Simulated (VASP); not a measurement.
Here is the system:

```xyz
5
Lattice="4.2188 0.0000 0.0000 0.0000 4.2188 0.0000 0.0000 0.0000 4.2188" Properties=species:S:1:pos:R:3 pbc="T T T"
Ba     0.0000     0.0000     0.0000
Zr     2.1094     2.1094     2.1094
O      2.1094     0.0000     2.1094
O      0.0000     2.1094     2.1094
O      2.1094     2.1094     0.0000
```

Level of theory: PBE GGA with D3 dispersion (zero damping), VASP's PBE PAW potentials (set 64) (plane waves; VASP). Numerical set-up: 520 eV cut-off, 6×6×6 Γ-centred mesh, tetrahedra with Blöchl corrections, potentials Ba_sv Zr_sv O.

Unless said otherwise, spin-orbit coupling is left out, though it shifts the bands of the heavy elements here.

Q: Tabulate the total density of states (states/eV per cell) against energy (eV; zero at the valence-band maximum or, without a gap, the Fermi level).

A: 
(E (eV), DOS (states/eV)): (-9.88, 0.00); (-9.41, 0.00); (-9.05, 0.00); (-8.57, 0.00); (-8.22, 0.00); (-7.74, 0.00); (-7.38, 0.00); (-6.91, 0.00); (-6.55, 0.00); (-6.07, 0.00); (-5.71, 0.00); (-5.24, 0.00); (-4.88, 0.00); (-4.40, 0.00); (-3.93, 0.00); (-3.57, 3.29); (-3.09, 5.50); (-2.74, 3.41); (-2.26, 7.56); (-1.90, 6.36); (-1.43, 5.36); (-1.07, 1.79); (-0.59, 8.10); (-0.23, 3.49); (0.24, 0.00); (0.60, 0.00); (1.08, 0.00); (1.55, 0.00); (1.91, 0.00); (2.39, 0.00); (2.74, 0.00); (3.22, 0.07); (3.58, 0.49); (4.05, 1.50); (4.41, 1.45); (4.89, 1.94); (5.24, 3.89); (5.72, 3.41); (6.08, 1.97); (6.55, 2.00)
Within 2 eV below the valence-band maximum the largest weight inside VASP's projection spheres is O p.

The compound is BaZrO3 in the cubic perovskite structure. It was relaxed first.
